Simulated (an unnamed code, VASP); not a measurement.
# BAs (honeycomb BAs 5 layers, AA'): VASP beside the unnamed code

Wanted: the spread between two codes on one cell, functional and k mesh. Of the first pair: The structure shown is the start of the unnamed-code relaxation below; VASP solves that cell, so the two are compared at the walk's first step.

Program: the unnamed code. Level of theory: plane waves, with VASP 6.6.1 beside it; PBE with D3(BJ). Results are calculated unless marked as measured.

**1. The starting structure**

The cell holds 10 atoms: 5 As and 5 B. Its edges and angles: a = 3.390 Å, b = 3.390 Å, c = 55.000 Å, α = 90.0°, β = 90.0°, γ = 120.0°. Vacuum lies along c.

**2. The unnamed code: relaxation, PBE with D3(BJ)**

The unnamed code runs on its default PAW (the set named soft_2) files.

The two programs are compared at the cell with which this relaxation starts, whose forces are those of its first step.

Input file input.yaml:

```yaml
crystal:
  lattice:
    - [3.39, 0.0, 0.0]
    - [-1.695, 2.9358261188, 0.0]
    - [0.0, 0.0, 55.0]
  atoms:
    - { symbol: As, position: [0.6666666667, 0.3333333333, 0.3909090909] }
    - { symbol: B, position: [0.3333333333, 0.6666666667, 0.3909090909] }
    - { symbol: As, position: [0.3333333333, 0.6666666667, 0.4454545455] }
    - { symbol: B, position: [0.6666666667, 0.3333333333, 0.4454545455] }
    - { symbol: As, position: [0.6666666667, 0.3333333333, 0.5] }
    - { symbol: B, position: [0.3333333333, 0.6666666667, 0.5] }
    - { symbol: As, position: [0.3333333333, 0.6666666667, 0.5545454545] }
    - { symbol: B, position: [0.6666666667, 0.3333333333, 0.5545454545] }
    - { symbol: As, position: [0.6666666667, 0.3333333333, 0.6090909091] }
    - { symbol: B, position: [0.3333333333, 0.6666666667, 0.6090909091] }
  periodic: [true, true, false]
kpoints:
  mp_grid: { grid: [12, 12, 1] }
hamiltonian:
  xc: pbe
  dispersion: d3bj
scf:
  occupations: { method: fermi_dirac, width: 0.05 }
  convergence: { dr2_threshold: 1.0e-09 }
relax:
  f_tol: 0.004
  max_steps: 90
  cell: {}
output:
  write_potential: true
  write_density: true
  volumetric_format: npy
```

On the command line:

```bash
> dft run input.yaml --threads 4 --pin off --max-ram 8192MiB --backend cpu --events-out ev --progress --plain --runs-dir out
```

Numbers of over 12 decimals in the logs are rounded to 6 here.

Log:

```text
Warning: relax.cell: scf.convergence.dr2_threshold = 1e-9 eV is looser than the 2.06611570228e-10 eV advised for a relaxation that steers and ends on the stress (1e-10 eV for each atom of the cell: 10, times the square of relax.cell.stress_2d_tol = 0.05 N/m over 22.0 Å (the atoms' height at the walk's start and 5 Å past either face), 2.273e-2 GPa, over a crystal's default 0.05). What an SCF threshold leaves in a stress goes as its square root, and in the free energy as the threshold itself, and one threshold admits the most on a small cell: [figures from the program's tests cut] Set scf.convergence.dr2_threshold to 2.06611570228e-10 eV or tighter. [rest of the remark cut]
Engine: dft, aarch64-unknown-linux-gnu
Pseudopotentials: kind: paw
Pseudopotential: As, paw, valence charge 15, recommended cutoff 420 eV (normal), As.paw
Pseudopotential: B, paw, valence charge 3, recommended cutoff 420 eV (normal), B.paw
Functional definition: PBE
  parameter kappa = 0.804
  parameter beta = 0.066725
  exchange = pbe_x(kappa = kappa, mu = beta*pi^2/3)
  correlation = pbe_c(beta = beta)
Crystal: 10 atoms, lattice volume = 547.385 Å³
Basis set: ecut = 420 eV, 10743 PW (Γ), exchange–correlation on 48×48×750 points (8 copies of the dense FFT grid, shifted against one another)
Bands: 55, of which v1, the nominal top of the filled ones, is band 45 counted from 1 (44 counted from 0)
Symmetry: 12 space group operations
Space group: P-6m2 (ITA 187), of the structure as read, at distance tolerance 8.2e-5 Å
k-points: 19 of 144 (time reversal used)
Non-local potential: As, projectors of the file, l = 0: 2, l = 1: 2, l = 2: 3, l = 3: 1
Non-local potential: B, projectors of the file, l = 0: 2, l = 1: 2, l = 2: 1
PAW form: soft (Blöchl's): semilocal exchange-correlation on the pseudo side does not see the compensation charge
PAW one-centre angular grid: As, 590 points (default); XC on 64 Gauss nodes
PAW one-centre angular grid: B, 110 points (default); XC on 64 Gauss nodes
Initial density: superposition of atomic densities (neutral atoms: chi_scale 0, normalization atom), corrected by the library's trained network
Initial wavefunctions: pseudopotential atomic-orbital guess
Functional: x = pbe(κ = 0.804, μ = 0.219515), c = pbe(β = 0.066725)
SCF iter   1: F=—  HF=-25057.922487 eV  |F-HF|=—  |Δ(HF+E_count)|=         —  Δρ=1.65e-3  dr2=6.92e-2  ethr=1.77e-3  ⟨swp⟩=14.0  Hψ=5891  notcnv=0  defer=4
preconditioner: auto → LDOS  [metal: Δε(μ)=0.079 eV  Ē_g=9.659 eV  σ=0.050 eV  W_gap=0.37  n_scr=34 (ndim 8)  ℏωp=10.0 eV  f_vac=0.708  D(μ)=2.90/eV (n_scr^D=16)  β→1.0]
SCF iter   2: F=—  HF=-25057.913525 eV  |F-HF|=—  |Δ(HF+E_count)|=   8.96e-3  Δρ=6.61e-4  dr2=3.27e-3  ethr=7.69e-5  ⟨swp⟩=3.5  Hψ=2354  notcnv=0  defer=58
SCF iter   3: F=—  HF=-25057.913293 eV  |F-HF|=—  |Δ(HF+E_count)|=   2.33e-4  Δρ=3.16e-4  dr2=2.04e-3  ethr=3.63e-6  ⟨swp⟩=3.1  Hψ=2302  notcnv=0  defer=58
SCF iter   4: F=—  HF=-25057.912966 eV  |F-HF|=—  |Δ(HF+E_count)|=   3.26e-4  Δρ=1.13e-4  dr2=4.18e-4  ethr=2.26e-6  ⟨swp⟩=3.3  Hψ=2117  notcnv=0  defer=58
SCF iter   5: F=—  HF=-25057.912935 eV  |F-HF|=—  |Δ(HF+E_count)|=   3.16e-5  Δρ=3.34e-5  dr2=1.89e-5  ethr=4.65e-7  ⟨swp⟩=2.4  Hψ=1309  notcnv=0  defer=58
SCF iter   6: F=—  HF=-25057.912921 eV  |F-HF|=—  |Δ(HF+E_count)|=   1.40e-5  Δρ=1.02e-5  dr2=3.27e-6  ethr=2.10e-8  ⟨swp⟩=3.7  Hψ=2324  notcnv=0  defer=58
SCF iter   7: F=—  HF=-25057.912821 eV  |F-HF|=—  |Δ(HF+E_count)|=   9.93e-5  Δρ=3.78e-6  dr2=2.23e-7  ethr=3.63e-9  ⟨swp⟩=2.7  Hψ=1360  notcnv=0  defer=58
SCF iter   8: F=—  HF=-25057.912821 eV  |F-HF|=—  |Δ(HF+E_count)|=   5.61e-8  Δρ=1.52e-6  dr2=2.87e-8  ethr=2.48e-10  ⟨swp⟩=3.6  Hψ=2176  notcnv=0  defer=58
SCF iter   9: F=—  HF=-25057.912821 eV  |F-HF|=—  |Δ(HF+E_count)|=   1.98e-8  Δρ=4.91e-7  dr2=4.64e-9  ethr=3.18e-11  ⟨swp⟩=3.4  Hψ=2103  notcnv=0  defer=58
SCF iter  10: F=-25057.912822 eV  HF=-25057.912822 eV  |F-HF|=1.46e-9  |Δ(HF+E_count)|=   9.91e-9  Δρ=1.30e-7  dr2=1.71e-10  ethr=1.11e-12  ⟨swp⟩=11.6  Hψ=7452  notcnv=0
SCF 1 converged in 10 iterations: F = -25057.912822 eV  dr2 = 1.71e-10
  greatest PAW one-centre occupation: 0.999 electrons in one spin orbital (limit 2), on the As atom at site 4 (counted from 0), in its partial waves of l = 2
[...]
SCF iter   2: F=—  HF=-25058.616497 eV  |F-HF|=—  |Δ(HF+E_count)|=   1.16e-4  Δρ=5.86e-6  dr2=2.40e-8  ethr=8.60e-11  ⟨swp⟩=4.8  Hψ=3170  notcnv=0
SCF iter   3: F=—  HF=-25058.616498 eV  |F-HF|=—  |Δ(HF+E_count)|=   1.50e-7  Δρ=1.10e-6  dr2=1.45e-9  ethr=2.67e-11  ⟨swp⟩=3.2  Hψ=1875  notcnv=0
SCF iter   4: F=-25058.616498 eV  HF=-25058.616498 eV  |F-HF|=5.06e-10  |Δ(HF+E_count)|=   5.03e-9  Δρ=1.99e-7  dr2=1.01e-10  ethr=1.11e-12  ⟨swp⟩=18.3  Hψ=8267  notcnv=0
SCF 16 converged in 4 iterations: F = -25058.616498 eV  dr2 = 1.01e-10
relax step  16: F+E_penalty+E_count = -25058.61649763 eV  Δ(F+E_penalty+E_count) = +9.902e-4 eV  max|allowed force component| = 2.943e-4 eV/Å  Δτ_max = 0.0000 Å  P = -0.010 N/m  Ω = 540.808 Å³  fix = [c, alpha, beta]  reactions: c -0.000 N/m  stress off target by 9.77e-3 N/m on what of the cell is left free  SCF on the basis re-selected at this cell (its energy is not comparable with the rows above)  (4 SCF iters)
basis re-selected at this cell: Δ(F+E_penalty+E_count) = +9.902e-4 eV, ΔP = -0.015 N/m vs the last step (what re-selecting the basis moved, of the pressure what is left beyond the Pulay correction that the steps carried, after the strain that the cell walked since its last selection, with what the two solves' SCF thresholds leave and, on support functions, any second-order correction that the steps lacked; it is no m [...]
WARN: The output density's exchange-correlation potential varies sharply where the density is thin. Do not read a vacuum level from v_tot or v_xc, or from such a field of the output density. On a cell that repeats whose density bears no net charge and no dipole along the vacuum's axis use v_es (v_loc + v_h of the components); under efield.dipole_correction with no amplitude use v_es + v_field, which holds any externa [...]
SCF converged after 4 iterations
Free energy (F): -25058.616498 eV
Harris-Foulkes:  -25058.616498 eV  (|F-HF|=5.06e-10)
Internal energy: -25058.616247 eV  (E = F + TS)
E sigma→0 (E₀):  -25058.616372 eV
Entropy (-TS):   -0.000251 eV (-0.025 meV/atom)
Fermi energy:    -4.569725 eV
--- Per-component energies (eV) ---
  E_band       = -2461.356719
  E_kinetic    = 749.716877
  E_local      = -554135.552462  (includes V_loc(G=0)·N_el)
  E_nonlocal   = -3287.664788
  E_hartree    = 276827.143090
  E_xc         = -550.001438
  E_vxc        = -578.229374  (∫ρ·V_xc dr)
  E_paw        = -9575.760109  (= ΣΔE_a)
  E_vpaw       = 1136.084301  (= ΣTr[D̂ρ^β])
  E_aug_tail   = 0.000021  (compensation charges beyond the density's cutoff)
  E_ewald      = 264915.574078
  E_disp       = -2.071517  (pairwise vdW)
  E_smearing   = -0.000251  (= −TS)
  E_closure    = 0.000000  (closes the sum)
  Σ components = -25058.616498   (vs F -25058.616498, Δ=0.00e0)
--- Forces (eV/Å), atoms counted from 1 ---
  atom   1  As    -0.00000000     0.00000000    -0.00029426
  atom   2  B     -0.00000000    -0.00000000    -0.00005684
  atom   3  As     0.00000000    -0.00000000     0.00024840
  atom   4  B     -0.00000000     0.00000000     0.00017579
  atom   5  As     0.00000000     0.00000000     0.00000000
  atom   6  B      0.00000000    -0.00000000     0.00000000
  atom   7  As     0.00000000    -0.00000000    -0.00024840
  atom   8  B      0.00000000     0.00000000    -0.00017579
  atom   9  As    -0.00000000     0.00000000     0.00029426
  atom  10  B     -0.00000000    -0.00000000     0.00005684
  max |Σ_I F_I| component: 4.44e-16 eV/Å
--- 2D stress c σ (N/m, compression-positive) ---
       -0.009766      -0.000000       0.000000
        0.000000      -0.009766       0.000000
        0.000000       0.000000      -0.000000
  P = ½ c Tr σ = -0.0098 N/m
--- Band table (eV; the first three rows and the last of 19) ---
  k-point 0: bands = [... 41 lower, -6.4360, -6.4360, -6.4218, -6.4218, -1.2809, -1.2203, -1.1527, -1.0815, ... 6 higher]
  k-point 1: bands = [... 41 lower, -6.6926, -6.6671, -6.6478, -6.6328, -1.1656, -1.0432, -0.9984, -0.9585, ... 6 higher]
  k-point 2: bands = [... 41 lower, -7.1876, -7.1602, -7.1391, -7.1224, -1.3441, -1.2871, -1.2183, -1.1556, ... 6 higher]
  k-point 18: bands = [... 41 lower, -5.3435, -5.1165, -5.1054, -4.9504, -4.2401, -4.0727, -4.0288, -3.7470, ... 6 higher]
  the weakly bound empty levels are not read free of the cell's end (no_gap_told)
--- Relaxed structure (15 steps of the walk, 15 accepted, 1 SCFs on fresh bases) ---
  F+E_penalty+E_count = -25058.61649763 eV   max|allowed force component| = 2.943e-4 eV/Å   (the final SCF, on the basis selected at the relaxed cell)
  cell:  # Å, volume = 540.8083 Å³
    - [3.369574, -1.1338588135306822e-18, 0]
    - [-1.684787, 2.918137, 0]
    - [0, 0, 55.0]
  atoms:
    - { symbol: As, position: [0.666667, 0.333333, 0.356245] }
    - { symbol: B, position: [0.333333, 0.666667, 0.356115] }
    - { symbol: As, position: [0.333333, 0.666667, 0.428541] }
    - { symbol: B, position: [0.666667, 0.333333, 0.428525] }
    - { symbol: As, position: [0.666667, 0.333333, 0.500000] }
    - { symbol: B, position: [0.333333, 0.666667, 0.500000] }
    - { symbol: As, position: [0.333333, 0.666667, 0.571459] }
    - { symbol: B, position: [0.666667, 0.333333, 0.571475] }
    - { symbol: As, position: [0.666667, 0.333333, 0.643755] }
    - { symbol: B, position: [0.333333, 0.666667, 0.643885] }
```

The job ended after 4.6 min (4 threads of Arm Neoverse V2, shared host; peak memory 1.1 GiB).

[end of part 1 of 2]

[Lines on the potential files, build, host, timing and source positions are cut from VASP's logs without a mark.]

[Logs are printed without paths, hosts, clocks, repeated set-up lines and the standing remarks that a program may print on its own settings, such as how far it seeks lower states.]

[Hosts, paths, dates, database ids (printed as entryN), source tags and the programs' standing remarks are cut or masked in the printed files.]

[VASP runs that did not converge can be left out without a line of their own.]
